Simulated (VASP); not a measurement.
# ThAs (Pm-3m) in VASP: notebook

One crystal, ThAs, is run at these levels: PBE; tasks: single point.

Program: VASP 6.6.1. These are calculated values, not measurements. Logs are shortened: lines on timing, memory, paths and dates and some standing lists are left out, and cuts for length are marked.

## 1. Starting point

The structure is cubic, space group Pm-3m (No. 221). Conventional cell: a = 3.729 Å, b = 3.729 Å, c = 3.729 Å, α = 90.00°, β = 90.00°, γ = 90.00°. Th (site symmetry m-3m) is surrounded by 8 As at 3.23 Å. Around As (site symmetry m-3m) lie 8 Th at 3.23 Å.

The cell comes from a database or a generator and needn't be the stable form of this composition.

## 2. Single point, PBE

Input file INCAR:

```
SYSTEM = ThAs
PREC = Accurate
ENCUT = 520
EDIFF = 1E-6
ISMEAR = 0
SIGMA = 0.05
LREAL = .FALSE.
LASPH = .TRUE.
NELM = 100
ALGO = Normal
ISIF = 2
LWAVE = .FALSE.
LCHARG = .FALSE.
GGA = PE
NBANDS = 16
```

Input file KPOINTS:

```
regular mesh
0
G
  6 6 6
  0 0 0
```

Input file POSCAR:

```
ThAs
1.0
    3.7293389375      0.0000000000      0.0000000000
    0.0000000000      3.7293389375      0.0000000000
    0.0000000000      0.0000000000      3.7293389375
Th As
1 1
Direct
    0.0000000000      0.0000000000      0.0000000000
    0.5000000000      0.5000000000      0.5000000000
```

Potentials or basis: VASP PAW PBE potentials, release 64 (Th, As).

Started as:

```console
> cat potpaw_PBE.64/Th/POTCAR potpaw_PBE.64/As/POTCAR > POTCAR
> mpirun -np 1 vasp_std > vasp.out
```

OUTCAR:

```text
SYSTEM = ThAs
   PREC = Accurate
   ENCUT = 520
   EDIFF = 1E-6
   ISMEAR = 0
   LREAL = .FALSE.
   LASPH = .TRUE.
   NELM = 100
   ISIF = 2
   GGA = PE

 ion  position               nearest neighbor table
   1  0.000  0.000  0.000-   2 3.23   2 3.23   2 3.23   2 3.23   2 3.23   2 3.23   2 3.23   2 3.23

   2  0.500  0.500  0.500-   1 3.23   1 3.23   1 3.23   1 3.23   1 3.23   1 3.23   1 3.23   1 3.23

  LATTYP: Found a simple cubic cell.
 ALAT       =     3.7293389375

  Lattice vectors:

 A1 = (   3.7293389375,   0.0000000000,   0.0000000000)
 A2 = (   0.0000000000,   3.7293389375,   0.0000000000)
 A3 = (   0.0000000000,   0.0000000000,   3.7293389375)

Analysis of symmetry for initial positions (statically):
=====================================================================
 Subroutine PRICEL returns:
 Original cell was already a primitive cell.

 Routine SETGRP: Setting up the symmetry group for a
 simple cubic supercell.

 Subroutine GETGRP returns: Found 48 space group operations
 (whereof 48 operations were pure point group operations)
 out of a pool of 48 trial point group operations.

The static configuration has the point symmetry O_h .

Analysis of symmetry for dynamics (positions and initial velocities):
=====================================================================
 Subroutine PRICEL returns:
 Original cell was already a primitive cell.

 Routine SETGRP: Setting up the symmetry group for a
 simple cubic supercell.

 Subroutine GETGRP returns: Found 48 space group operations
 (whereof 48 operations were pure point group operations)
 out of a pool of 48 trial point group operations.

The dynamic configuration has the point symmetry O_h .

 Subroutine INISYM returns: Found 48 space group operations
 (whereof 48 operations are pure point group operations),
 and found     1 'primitive' translations

----------------------------------------------------------------------------------------

                                     Primitive cell

  volume of cell :      51.8675

  direct lattice vectors                    reciprocal lattice vectors
     3.729338938  0.000000000  0.000000000     0.268144038  0.000000000  0.000000000
     0.000000000  3.729338938  0.000000000     0.000000000  0.268144038  0.000000000
     0.000000000  0.000000000  3.729338938     0.000000000  0.000000000  0.268144038

  length of vectors
     3.729338938  3.729338938  3.729338938     0.268144038  0.268144038  0.268144038

  position of ions in fractional coordinates (direct lattice)
     0.000000000  0.000000000  0.000000000
     0.500000000  0.500000000  0.500000000

  ion indices of the primitive-cell ions
   primitive index   ion index
                 1           1
                 2           2

----------------------------------------------------------------------------------------

 KPOINTS: regular mesh

Automatic generation of k-mesh.
 Grid dimensions read from file:
 generate k-points for:    6    6    6

 Generating k-lattice:

  Cartesian coordinates                     Fractional coordinates (reciprocal lattice)
     0.044690673  0.000000000  0.000000000     0.166666667  0.000000000  0.000000000
     0.000000000  0.044690673  0.000000000     0.000000000  0.166666667  0.000000000
     0.000000000  0.000000000  0.044690673     0.000000000  0.000000000  0.166666667

  Length of vectors
     0.044690673  0.044690673  0.044690673

  Shift w.r.t. Gamma in fractional coordinates (k-lattice)
     0.000000000  0.000000000  0.000000000

 Subroutine IBZKPT returns following result:
 ===========================================

 Found     20 irreducible k-points:

 Following reciprocal coordinates:
            Coordinates               Weight
  0.000000  0.000000  0.000000      1.000000
  0.166667  0.000000  0.000000      6.000000
  0.333333  0.000000  0.000000      6.000000
  0.500000  0.000000  0.000000      3.000000
  0.166667  0.166667  0.000000     12.000000
  0.333333  0.166667  0.000000     24.000000
[... 12 lines left out ...]
  0.500000  0.500000  0.333333      6.000000
  0.500000  0.500000  0.500000      1.000000
   k-points           NKPTS =     20   k-points in BZ     NKDIM =     20   number of bands    NBANDS=     16
   number of dos      NEDOS =    301   number of ions     NIONS =      2
   total plane-waves  NPLWV =  21952
   dimension x,y,z NGX =    28 NGY =   28 NGZ =   28
   dimension x,y,z NGXF=    56 NGYF=   56 NGZF=   56
   ions per type =               1   1
   NGX,Y,Z   is equivalent  to a cutoff of  12.48, 12.48, 12.48 a.u.
   NGXF,Y,Z  is equivalent  to a cutoff of  24.96, 24.96, 24.96 a.u.
 SYSTEM =  ThAs
   PREC   = accura    normal or accurate (medium, high low for compatibility)
   ISTART =      0    job   : 0-new  1-cont  2-samecut
   ICHARG =      2    charge: 1-file 2-atom 10-const
   ISPIN  =      1    spin polarized calculation?
   LNONCOLLINEAR =      F non collinear calculations
   LSORBIT =      F    spin-orbit coupling
   LASPH  =      T    aspherical Exc in radial PAW
   ENCUT  =  520.0 eV  38.22 Ry    6.18 a.u.   6.93  6.93  6.93*2*pi/ulx,y,z
   NELM   =    100;   NELMIN=  2; NELMDL= -5     # of ELM steps
   EDIFF  = 0.1E-05   stopping-criterion for ELM
   LREAL  =      F    real-space projection
   EDIFFG = 0.1E-04   stopping-criterion for IOM
   NSW    =      0    number of steps for IOM
   IBRION =     -1    ionic relax: 0-MD 1-quasi-New 2-CG
   NFREE  =      0    steps in history (QN), initial steepest desc. (CG)
   ISIF   =      2    stress and relaxation
   ISYM   =      2    0-nonsym 1-usesym 2-fastsym
   POTIM  = 0.5000    time-step for ionic-motion
   TEBEG  =    0.0;   TEEND  =   0.0 temperature during run
   PSTRESS=    0.0 pullay stress
   NELECT =      17.0000    total number of electrons
   NUPDOWN=      -1.0000    fix difference up-down
   EMIN   =  10.00;   EMAX   =-10.00  energy-range for DOS
   EFERMI =   0.00;   METHOD = LEGACY
   ISMEAR =     0;   SIGMA  =   0.05  broadening in eV -4-tet -1-fermi 0-gaus
   EFERMI_NEDOS =   21; number of points for ismear=-14 and -15
   IALGO  =     38    algorithm
   IMIX   =      4    mixing-type and parameters
     AMIX     =   0.40;   BMIX     =  1.00
     AMIX_MAG =   1.60;   BMIX_MAG =  1.00
  volume/ion in A,a.u.               =      25.93       175.01
  Fermi-wavevector in a.u.,A,eV,Ry     =   1.128737  2.133003 17.334453  1.274046
  Thomas-Fermi vector in A             =   2.265428
   LORBIT       =      0    0 simple, 1 ext, 2 COOP (PROOUT), +10 PAW based schemes
   GGA     = PE    functional components
   LHFCALC =     F    Hartree Fock is set to
   AEXX    =    0.0000 exact exchange contribution
   IVDW    =     0    specifies the selected vdW correction
   LEPSILON=     F    determine dielectric tensor
   LRPA    =     F    only Hartree local field effects (RPA)
 non-spin polarized calculation
 Gauss-broadening in eV      SIGMA  =   0.05
  energy-cutoff  :      520.00
  volume of cell :       51.87
 maximum number of plane-waves:      1412
 NGX is ok and might be reduce to    28
   NGX = 13   NGY = 13   NGZ = 13

 number of electron      17.0000000 magnetization

 Free energy of the ion-electron system (eV)
  ---------------------------------------------------
  ext. energy  EPLUGINS =         0.00000000
  ---------------------------------------------------
  free energy    TOTEN  =       -14.25922823 eV

  energy without entropy =      -14.25343641  energy(sigma->0) =      -14.25633232

 E-fermi :   7.1349     XC(G=0): -10.7359

 val. band max:        7.1296504272   @ k =   0.3333   0.3333   0.0000
 cond. band min:       7.1562257845   @ k =   0.5000   0.3333   0.1667
 fundamental gap:      0.0265753573
 Fermi energy:         7.1349034776

 k-point     1 :       0.0000    0.0000    0.0000
  band No.  band energies     occupation
      1     -32.8176      2.00000
      2     -10.3361      2.00000
      3     -10.3361      2.00000
      4     -10.3361      2.00000
      5      -4.2994      2.00000
      6       5.5374      2.00000
[... 8 lines left out ...]
     15       9.5080      0.00000
     16      10.5495      0.00000

 k-point     2 :       0.1667    0.0000    0.0000
  band No.  band energies     occupation
      1     -32.8060      2.00000
      2     -10.6425      2.00000
      3     -10.3083      2.00000
      4     -10.3083      2.00000
      5      -3.9096      2.00000
      6       4.6436      2.00000
[... 8 lines left out ...]
     15      10.0360      0.00000
     16      10.0360      0.00000

 k-point     3 :       0.3333    0.0000    0.0000
  band No.  band energies     occupation
      1     -32.7828      2.00000
      2     -11.1769      2.00000
      3     -10.2517      2.00000
      4     -10.2517      2.00000
      5      -3.0849      2.00000
      6       2.7875      2.00000
[... 8 lines left out ...]
     15       9.7772      0.00000
     16       9.7772      0.00000

 k-point     4 :       0.5000    0.0000    0.0000
  band No.  band energies     occupation
      1     -32.7712      2.00000
      2     -11.4155      2.00000
      3     -10.2231      2.00000
      4     -10.2231      2.00000
      5      -2.5891      2.00000
      6       1.9086      2.00000
[... 8 lines left out ...]
     15       9.7491      0.00000
     16       9.7491      0.00000
[... 248 lines left out ...]
 k-point    18 :       0.5000    0.3333    0.3333
  band No.  band energies     occupation
      1     -32.7047      2.00000
      2     -11.0767      2.00000
      3     -10.8434      2.00000
      4     -10.8061      2.00000
      5      -2.6847      2.00000
      6       3.0528      2.00000
[... 8 lines left out ...]
     15       9.6875      0.00000
     16      10.3130      0.00000

 k-point    19 :       0.5000    0.5000    0.3333
  band No.  band energies     occupation
      1     -32.6937      2.00000
      2     -11.0266      2.00000
      3     -11.0266      2.00000
      4     -10.7858      2.00000
      5      -2.5598      2.00000
      6       2.9689      2.00000
[... 8 lines left out ...]
     15       9.6632      0.00000
     16      10.7266      0.00000

 k-point    20 :       0.5000    0.5000    0.5000
  band No.  band energies     occupation
      1     -32.6828      2.00000
      2     -10.9835      2.00000
      3     -10.9835      2.00000
      4     -10.9835      2.00000
      5      -2.2735      2.00000
      6       2.5649      2.00000
[... 8 lines left out ...]
     15       9.6685      0.00000
     16      13.2328      0.00000

------------------------ aborting loop because EDIFF is reached ----------------------------------------

  FORCE on cell =-STRESS in cart. coord.  units (eV):
  Direction    XX          YY          ZZ          XY          YZ          ZX
  --------------------------------------------------------------------------------------
  -------------------------------------------------------------------------------------
  Total       -1.5972665     -1.5972665     -1.5972665     -0.0000000      0.0000000      0.0000000
  in kB      -49.3392338    -49.3392338    -49.3392338     -0.0000000      0.0000000      0.0000000
  external PRESSURE =     -49.3392338 kB  Pullay stress =       0.0000000 kB

 VOLUME and BASIS-vectors are now :
 -----------------------------------------------------------------------------
  energy-cutoff  :      520.00
  volume of cell :       51.87
      direct lattice vectors                 reciprocal lattice vectors
     3.729338938  0.000000000  0.000000000     0.268144038  0.000000000  0.000000000
     0.000000000  3.729338938  0.000000000     0.000000000  0.268144038  0.000000000
     0.000000000  0.000000000  3.729338938     0.000000000  0.000000000  0.268144038

 POSITION                                       TOTAL-FORCE (eV/Angst)
 -----------------------------------------------------------------------------------
      0.00000      0.00000      0.00000         0.000000      0.000000      0.000000
      1.86467      1.86467      1.86467         0.000000      0.000000      0.000000
 -----------------------------------------------------------------------------------
    total drift:                                0.000000      0.000000      0.000000

  FREE ENERGIE OF THE ION-ELECTRON SYSTEM (eV)
  ---------------------------------------------------
  free  energy   TOTEN  =       -14.2592282312 eV

  energy  without entropy=      -14.2534364133  energy(sigma->0) =      -14.25633232
```

Wall time 19 s (1 thread of Intel Xeon Platinum 8488C (Sapphire Rapids), shared host); peak memory 0.17 GiB.

Results:

- Free energy: -14.2592 eV
- Pressure: -4.9 GPa
- Band gap on the k mesh: none (metal or under the smearing width)

Caveat: spin-orbit coupling is left out, which moves the levels of the heavy elements.

## 3. Single point, PBE

This run uses another cell than the first one, of 25.05 Å³/atom, 0.966 times its volume.

Input file INCAR:

```
SYSTEM = ThAs
PREC = Accurate ; ENCUT = 520
EDIFF = 1E-6 ; ISMEAR = 0
SIGMA = 0.05 ; LREAL = .False.
LASPH = .True. ; NELM = 100
ALGO = Normal ; ISIF = 2
LWAVE = .False. ; LCHARG = .True.
GGA = PE ; LELF = .True.
LVHAR = .True. ; NBANDS = 16
```

Input file KPOINTS:

```
Automatic mesh
0
Gamma
  6 6 6
  0 0 0
```

Input file POSCAR:

```
ThAs
1.0
    3.6866396500      0.0000000000      0.0000000000
    0.0000000000      3.6866396500      0.0000000000
    0.0000000000      0.0000000000      3.6866396500
Th As
1 1
Direct
    0.0000000000      0.0000000000      0.0000000000
    0.5000000000      0.5000000000      0.5000000000
```

Potentials or basis: VASP PAW PBE potentials, release 64 (Th, As).

Started as:

```console
> cat potpaw_PBE.64/Th/POTCAR potpaw_PBE.64/As/POTCAR > POTCAR
> mpirun -np 1 vasp_std > vasp.out
```

Run time: 14 s. Hardware: 1 thread of Intel Xeon Platinum 8488C (Sapphire Rapids), shared host; peak memory 0.17 GiB.

Results (log left out):

* Free energy: -14.2986 eV
* Pressure: -2.1 GPa
* Band gap on the k mesh: none (metal or under the smearing width)

Levels at points of the mesh, in eV from the Fermi level:
```csv
k point,band 4,band 5,band 6,band 7,band 8,band 9,band 10,band 11,band 12,band 13
"(0.00, 0.00, 0.00)",-17.37,-11.58,-1.69,-1.69,-0.50,-0.50,-0.50,1.82,1.82,1.82
"(0.50, 0.00, 0.00)",-17.24,-9.72,-5.36,-1.55,-1.55,-0.71,0.76,1.56,1.87,1.87
"(0.50, 0.50, 0.00)",-17.14,-10.44,-2.45,-2.45,-1.18,-0.51,1.72,1.72,1.76,1.76
"(0.50, 0.50, 0.50)",-18.08,-9.45,-4.75,-4.75,-4.75,1.90,1.90,1.90,2.58,2.58
```

Caveat: spin-orbit coupling is left out, which moves the levels of the heavy elements.

## 4. Single point, PBE, non-collinear spin, zero start, spin-orbit coupling

This run uses another cell than the first one, of 25.28 Å³/atom, 0.975 times its volume.

Input file INCAR:

```
SYSTEM = ThAs
PREC     = Accurate       ! precision mode
ENCUT    = 520            ! plane-wave cutoff, eV
EDIFF    = 1E-6           ! SCF threshold, eV
ISMEAR   = 0              ! smearing method
SIGMA    = 0.05           ! smearing width, eV
LREAL    = .False.        ! projectors in reciprocal space
LASPH    = .True.         ! aspherical terms in the spheres
NELM     = 150            ! most SCF steps
ALGO     = Normal         ! electronic algorithm
ISIF     = 2              ! what is computed and relaxed
LWAVE    = .False.        ! write WAVECAR
LCHARG   = .True.         ! write CHGCAR
MAGMOM   = 0 0 0 0 0 0    ! initial moments
LORBIT   = 11             ! projections on sites
LSORBIT  = .True.         ! spin-orbit coupling
GGA_COMPAT= .False.      
LORBMOM  = .True.       
LMAXMIX  = 6              ! l up to which the mixer works
GGA      = PE             ! functional
LVHAR    = .True.       
NBANDS   = 29             ! bands
```

Input file KPOINTS:

```
regular mesh
0
Gamma
  10 10 10
  0 0 0
```

Input file POSCAR:

```
ThAs
1.0
    3.6977421176      0.0000000000      0.0000000000
    0.0000000000      3.6977421176      0.0000000000
    0.0000000000      0.0000000000      3.6977421176
Th As
1 1
Direct
    0.0000000000      0.0000000000      0.0000000000
    0.5000000000      0.5000000000      0.5000000000
```

Started as:

```console
> cat potpaw_PBE.64/Th/POTCAR potpaw_PBE.64/As/POTCAR > POTCAR
> mpirun -np 1 vasp_ncl > vasp.out
```

It took 2.4 min on 1 thread of Intel Xeon Platinum 8488C (Sapphire Rapids), shared host; peak memory 0.34 GiB.

The run converged. Its results:

```yaml
Free_energy: -15.7542 eV
Pressure: -3.6 GPa
Net_moment: 0.00 μB per cell
Valence_electrons_inside_the_program's_atomic_spheres: Th 9.36; As 2.80
```

Moments on the atoms (μB; x, y, z):
```
Th  0.00 0.00 0.00
As  0.00 0.00 0.00
```

## 5. Single point, PBE, non-collinear spin, zero start, spin-orbit coupling

This run uses another cell than the first one, of 26.01 Å³/atom, 1.003 times its volume.

Input file INCAR:

```
SYSTEM = ThAs
  PREC = Accurate
  ENCUT = 520
  EDIFF = 1E-7
  ISMEAR = 0
  SIGMA = 0.05
  LREAL = .False.
  LASPH = .True.
  NELM = 150
  ALGO = Normal
  ISIF = 2
  LWAVE = .False.
  LCHARG = .False.
  MAGMOM = 0 0 0 0 0 0
  LORBIT = 11
  LSORBIT = .True.
  GGA_COMPAT = .False.
  LORBMOM = .True.
  LMAXMIX = 6
  GGA = PE
  NBANDS = 29
```

Input file KPOINTS:

```
Automatic mesh
0
Gamma
  10 10 10
  0 0 0
```

Input file POSCAR:

```
ThAs
1.0
    3.7329608288      0.0000000000      0.0000000000
    0.0000000000      3.7329608288      0.0000000000
    0.0000000000      0.0000000000      3.7329608288
Th As
1 1
Direct
    0.0000000000      0.0000000000      0.0000000000
    0.5000000000      0.5000000000      0.5000000000
```

Started as:

```console
> cat potpaw_PBE.64/Th/POTCAR potpaw_PBE.64/As/POTCAR > POTCAR
> mpirun -np 1 vasp_ncl > vasp.out
```

It took 2.4 min on 1 thread of Intel Xeon Platinum 8488C (Sapphire Rapids), shared host; peak memory 0.35 GiB.

It converged, with:

```
Free energy                                           : -15.7116 eV
Pressure                                              : -5.8 GPa
Net moment                                            : 0.00 μB per cell
Valence electrons inside the program's atomic spheres : Th 9.32; As 2.79
```

Moments on the atoms (μB; x, y, z):
```
Th  0.00 0.00 0.00
As  0.00 0.00 0.00
```

## 6. Summary

```csv
spin,cell,k mesh,gap on the mesh (eV),pressure (GPa),moment (μB)
off,"Pm-3m, 25.93 Å³/atom",6 × 6 × 6,none,-4.9,-
off,"Pm-3m, 25.05 Å³/atom",6 × 6 × 6,none,-2.1,-
"non-collinear, zero start, SOC","Pm-3m, 25.28 Å³/atom",10 × 10 × 10,-,-3.6,0.00
"non-collinear, zero start, SOC","Pm-3m, 26.01 Å³/atom",10 × 10 × 10,-,-5.8,0.00
```

Alike in all rows: task single point; level PBE; potentials or basis VASP PAW PBE potentials, release 64 (Th, As); cutoff (eV) 520; smearing gaussian 0.05 eV.

Caveats: spin-orbit coupling is left out, which moves the levels of the heavy elements (some runs).

Absolute energies hang on the potentials; compare differences alone.
